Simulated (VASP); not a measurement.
Computed with PBE GGA, VASP's PBE PAW potentials (set 64) (plane waves; VASP 6.6.1).

VASP ran on this input.

**KPOINTS**
```
Automatic mesh
0
Gamma
1 1 1
0 0 0
```

**INCAR**
```
SYSTEM = Ga36MgN36
PREC = Normal
ENCUT = 400
EDIFF = 1E-6
NELM = 100
ALGO = Fast
LREAL = Auto
LASPH = .TRUE.
ISMEAR = 0
SIGMA = 0.05
GGA = PE
LMAXMIX = 4
LWAVE = .TRUE.
LCHARG = .FALSE.
NELMIN = 4
ISYM = 0
NELECT = 293.0
ISPIN = 2
NUPDOWN = 1
MAGMOM = 73*0.0137
LORBIT = 11
LHYPERFINE = .TRUE.
```

### POSCAR
```
Ga36MgN36
1
    4.8683178927    -8.4321738171     0.0000000000
    4.8683178927     8.4321738171     0.0000000000
    0.0000000000     0.0000000000    10.5562839806
Ga N Mg
36 36 1
Direct
  0.2225157980   0.1118173143   0.2548667444
  0.1099431778   0.2214488495   0.0036751902
  0.2178517875   0.1022452653   0.7587797122
  0.0809817510   0.2071090063   0.4850976772
  0.2225157794   0.4440000057   0.2547675670
  0.1099678287   0.5564379652   0.0041644394
  0.2178724827   0.4487277897   0.7587540886
  0.1117554719   0.5544254693   0.5014824674
  0.2222840199   0.7777598854   0.2514833916
  0.1098960947   0.8864628140   0.0042548099
  0.2220307665   0.7775474911   0.7505396054
  0.1118654508   0.8907104483   0.5015207587
  0.5578991974   0.1084244807   0.2423696498
  0.4448943666   0.2214323096   0.0036683523
  0.5544904370   0.1119992989   0.7467294963
  0.4595579140   0.2062364717   0.4846910415
  0.5544459962   0.4437896144   0.2550394528
  0.4448992896   0.5564651164   0.0036481410
  0.5641960161   0.4486123583   0.7588389884
  0.4592392044   0.5854779407   0.4850141807
  0.5578520290   0.7825247990   0.2426564798
  0.4440509837   0.8884717395   0.9958397391
  0.5544585332   0.7755346874   0.7466800631
  0.4425334493   0.8876835971   0.4999595472
  0.8839931104   0.1086138562   0.2426838902
  0.7778829829   0.2221829079   0.9958400948
  0.8910995503   0.1121022943   0.7466859620
  0.7786481103   0.2238007978   0.4999703900
  0.8885220251   0.4440887998   0.2515633052
  0.7798100618   0.5564254891   0.0042534372
  0.8888545810   0.4443232256   0.7505229762
  0.7755248138   0.5543169150   0.5015617512
  0.8885244203   0.7776606164   0.2516139609
  0.7778442059   0.8884811390   0.9959395218
  0.8888604692   0.7776184988   0.7505292217
  0.7784683617   0.8878908522   0.4998845332
  0.2251388293   0.1171238568   0.4459734965
  0.1108196240   0.2220183192   0.1915587955
  0.2214287227   0.1094996128   0.9447980987
  0.1185246349   0.2258868938   0.6871605380
  0.2249947688   0.4413179825   0.4458385937
  0.1114008080   0.5548468836   0.1918413405
  0.2214427411   0.4449423083   0.9447160827
  0.1100094606   0.5563879876   0.6904493599
  0.2212591162   0.7772331261   0.4400088859
  0.1114625245   0.8898469634   0.1919206082
  0.2210210776   0.7769954875   0.9389373476
  0.1099808077   0.8866863441   0.6905135128
  0.5668584912   0.0994013567   0.4285687719
  0.4444362719   0.2219444880   0.1916097500
  0.5546240057   0.1117530915   0.9359955766
  0.4408743776   0.2256050257   0.6874731383
  0.5489555731   0.4408783013   0.4461194705
  0.4444201350   0.5556380352   0.1914895538
  0.5568848090   0.4449733722   0.9448287511
  0.4407226836   0.5480582253   0.6872309223
  0.5663601066   0.7994593000   0.4288783102
  0.4416766950   0.8873352620   0.1824322362
  0.5546472117   0.7758579920   0.9358921289
  0.4435485917   0.8882711157   0.6876440692
  0.8670465138   0.1001077708   0.4289348820
  0.7790310323   0.2246695220   0.1824816766
  0.8906161136   0.1117184592   0.9359212341
  0.7781555668   0.2228345760   0.6876331993
  0.8890451765   0.4450873060   0.4400269027
  0.7763491224   0.5547830042   0.1919381986
  0.8893245777   0.4452941144   0.9389540422
  0.7797786738   0.5564402922   0.6905117758
  0.8890525651   0.7771370851   0.4400798984
  0.7789487239   0.8875377758   0.1825984712
  0.8893289583   0.7769869823   0.9389770548
  0.7781072831   0.8884018984   0.6875952536
  0.3337661070   0.3329287726   0.5895704429
```

POTCAR, in this order: Ga N Mg (PBE.64 set). Program: vasp_gam. Read from the step before: WAVECAR.

The run wrote:

OSZICAR:
```
       N       E                     dE             d eps       ncg     rms          rms(c)
DAV:   1    -0.412529482171E+03   -0.41253E+03   -0.16968E-05   888   0.137E-02    0.501E-03
RMM:   2    -0.412529480798E+03    0.13734E-05   -0.55132E-06   662   0.449E-03    0.175E-03
RMM:   3    -0.412529480870E+03   -0.72065E-07   -0.24551E-06   604   0.257E-03    0.114E-03
RMM:   4    -0.412529480875E+03   -0.48785E-08   -0.35412E-07   468   0.113E-03
   1 F= -.41252948E+03 E0= -.41252847E+03  d E =-.202522E-02  mag=     1.0000
```

OUTCAR:
```
------------------------ aborting loop because EDIFF is reached ----------------------------------------
  FORCE on cell =-STRESS in cart. coord.  units (eV):
  Direction    XX          YY          ZZ          XY          YZ          ZX
  --------------------------------------------------------------------------------------
  Total       63.5801957     63.9853872     32.8119609      0.0234196     -0.0596087      0.0033020
  in kB      117.5365402    118.2855911     60.6573214      0.0432944     -0.1101947      0.0061042
  external PRESSURE =      98.8264842 kB  Pullay stress =       0.0000000 kB
  volume of cell :      866.68
      direct lattice vectors                 reciprocal lattice vectors
     4.868317893 -8.432173817  0.000000000     0.102704879 -0.059296690  0.000000000
     4.868317893  8.432173817  0.000000000     0.102704879  0.059296690  0.000000000
     0.000000000  0.000000000 10.556283981     0.000000000  0.000000000  0.094730305
 POSITION                                       TOTAL-FORCE (eV/Angst)
 -----------------------------------------------------------------------------------
      1.62764     -0.93343      2.69045        -0.001092     -0.007300      0.000203
      1.61332      0.94024      0.03880         0.000500      0.000267      0.002713
      1.55833     -0.97481      8.00989         0.012607      0.001310      0.000340
      1.40252      1.06353      5.12083         0.005520     -0.003195      0.004042
      3.24481      1.86759      2.68940        -0.000032     -0.000161     -0.007947
      3.24428      3.76471      0.04396        -0.002341      0.019422     -0.011278
      3.24522      1.94661      8.00962         0.003711     -0.006477     -0.022027
      3.24318      3.73267      5.29379         0.000390     -0.004416      0.004109
      4.86853      4.68387      2.65473        -0.004463      0.000574     -0.000818
      4.85059      6.54815      0.04491        -0.003587     -0.001693     -0.005752
      4.86626      4.68421      7.92291        -0.002529      0.003172     -0.000629
      4.88086      6.56736      5.29420         0.000541      0.000511      0.004416
      3.24388     -3.79005      2.55852         0.005091      0.003582      0.012862
      3.24389     -1.88427      0.03872         0.005071      0.007947      0.009534
      3.24468     -3.73116      7.88269        -0.009205      0.001921      0.003582
      3.24130     -2.13605      5.11654        -0.000555      0.004699      0.000617
      4.85973     -0.93307      2.69227        -0.000505     -0.000658     -0.002065
      4.87496      0.94074      0.03851         0.004331      0.000996     -0.001071
      4.93067     -0.97462      8.01052         0.024217     -0.007823     -0.006722
      5.08602      1.06447      5.11995        -0.004685     -0.003964      0.005237
      6.52538      1.89448      2.56155        -0.005366     -0.003865     -0.010732
      6.48714      3.74743     10.51237        -0.003512     -0.004365     -0.001954
      6.47483      1.86415      7.88217        -0.005304     -0.002903      0.016656
      6.47592      3.75358      5.27771        -0.001634      0.005820     -0.002159
      4.83233     -6.53813      2.56184         0.004730      0.000442     -0.000958
      4.86864     -4.68576     10.51237        -0.000071      0.000220      0.003119
      4.88391     -6.56864      7.88223        -0.007239      0.004501      0.011846
      4.88024     -4.67857      5.27783        -0.008728     -0.000146     -0.009682
      6.48757     -3.74754      2.65557        -0.001062     -0.000777     -0.005528
      6.50522     -1.88362      0.04490         0.013784     -0.011055     -0.018998
      6.49033     -3.74837      7.92273         0.005951      0.005144      0.013060
      6.47409     -1.86526      5.29463         0.006900      0.006382     -0.002902
      8.11152     -0.93482      2.65611         0.007387     -0.002284      0.001418
      8.11220      0.93291     10.51342        -0.002831      0.003928     -0.001222
      8.11295     -0.93801      7.92280        -0.007589     -0.005828      0.009860
      8.11237      0.92267      5.27692         0.006763      0.002135      0.001483
      1.66624     -0.91080      4.70782         0.000961      0.002492     -0.001129
      1.62036      0.93765      2.02215         0.005505     -0.003414     -0.004124
      1.61106     -0.94381      9.97356        -0.004447     -0.001666      0.005960
      1.67670      0.90530      7.25386         0.001470     -0.003460      0.001280
      3.24382      1.82407      4.70640        -0.001565     -0.002236     -0.003747
      3.24351      3.73921      2.02513         0.003535     -0.004023      0.006992
      3.24417      1.88459      9.97269        -0.001579     -0.006058      0.010802
      3.24423      3.76394      7.28858        -0.000240      0.000364      0.001746
      4.86098      4.68807      4.64486        -0.005813      0.002783      0.002728
      4.87469      6.56347      2.02597         0.001874      0.002525      0.004194
      4.85866      4.68807      9.91169         0.002406      0.002547      0.001826
      4.85209      6.54932      7.28926         0.002111      0.001568     -0.000724
      3.24356     -3.94168      4.52409         0.006511     -0.001746     -0.004794
      3.24415     -1.87609      2.02269        -0.003584      0.002566     -0.012734
      3.24414     -3.73436      9.88064        -0.002081     -0.013945     -0.008666
      3.24463     -1.81519      7.25716        -0.006098      0.004001      0.001483
      4.81883     -0.91133      4.70936         0.002158     -0.000641     -0.003200
      4.86860      0.93781      2.02142        -0.001818     -0.004523      0.008573
      4.87736     -0.94366      9.97388        -0.007555      0.001915      0.005428
      4.81370      0.90507      7.25460        -0.004578      0.004413     -0.000338
      6.64924      1.96553      4.52736        -0.004479      0.003308     -0.001661
      6.47005      3.75787      1.92581         0.004866     -0.005733      0.002226
      6.47732      1.86529      9.87954         0.003386      0.002801     -0.002075
      6.48372      3.74998      7.25897         0.003840     -0.000786     -0.004484
      4.70841     -6.46696      4.52796         0.000163     -0.000017     -0.001882
      4.88633     -4.67447      1.92633        -0.006628     -0.005242      0.000152
      4.87968     -6.56780      9.87985        -0.007845      0.004975     -0.007796
      4.87314     -4.68256      7.25885        -0.001800     -0.004220     -0.003111
      6.49498     -3.74353      4.64505        -0.002368     -0.002330      0.004267
      6.48037     -1.86828      2.02615        -0.001698      0.001575      0.005931
      6.49735     -3.74414      9.91187        -0.001079     -0.001059      0.001696
      6.50514     -1.88323      7.28924        -0.005474      0.005483      0.005630
      8.11154     -0.94369      4.64561        -0.000151      0.000996      0.002269
      8.11299      0.91564      1.92756        -0.004250      0.008537      0.001424
      8.11216     -0.94729      9.91211         0.001300      0.003080     -0.000300
      8.11310      0.93002      7.25845         0.002359      0.002270     -0.004801
      3.24568     -0.00706      6.22367        -0.002482     -0.003163     -0.001692
 -----------------------------------------------------------------------------------
    total drift:                                0.026971     -0.003662      0.066563
  FREE ENERGIE OF THE ION-ELECTRON SYSTEM (eV)
  ---------------------------------------------------
  free  energy   TOTEN  =      -412.5294808746 eV

  energy  without entropy=     -412.5274556532  energy(sigma->0) =     -412.52846826

 total charge

# of ion       s       p       d       tot
------------------------------------------
    1        1.016   1.330   0.348   2.695
    2        1.011   1.354   0.360   2.725
    3        1.030   1.364   0.355   2.748
    4        1.117   1.302   0.338   2.757
    5        1.016   1.331   0.348   2.695
    6        1.009   1.361   0.362   2.732
    7        1.029   1.365   0.355   2.749
    8        1.025   1.335   0.348   2.708
    9        1.017   1.348   0.357   2.722
   10        1.009   1.360   0.362   2.731
   11        1.021   1.374   0.367   2.763
...
```
(Selected blocks of OUTCAR.)

At this cut-off the stress carries a Pulay error, which pulls relaxed volumes low. The cell is charged, with a uniform compensating background. Neither the total energy nor the stress is corrected for this, so the large pressure isn't that of real GaN with this defect. The supercell is sampled at Γ alone, which is coarse: total energies, pressure and levels can be off, energies of defects by several tenths of an eV.

The cell is a supercell with a defect, built from GaN (wurtzite): Mg_i, charge -3. Interstitial Mg is a double donor, so this charge state is hypothetical: the extra electrons fill conduction-band states spread over the cell, not a level of the defect. The total moment was held at 1 μB.
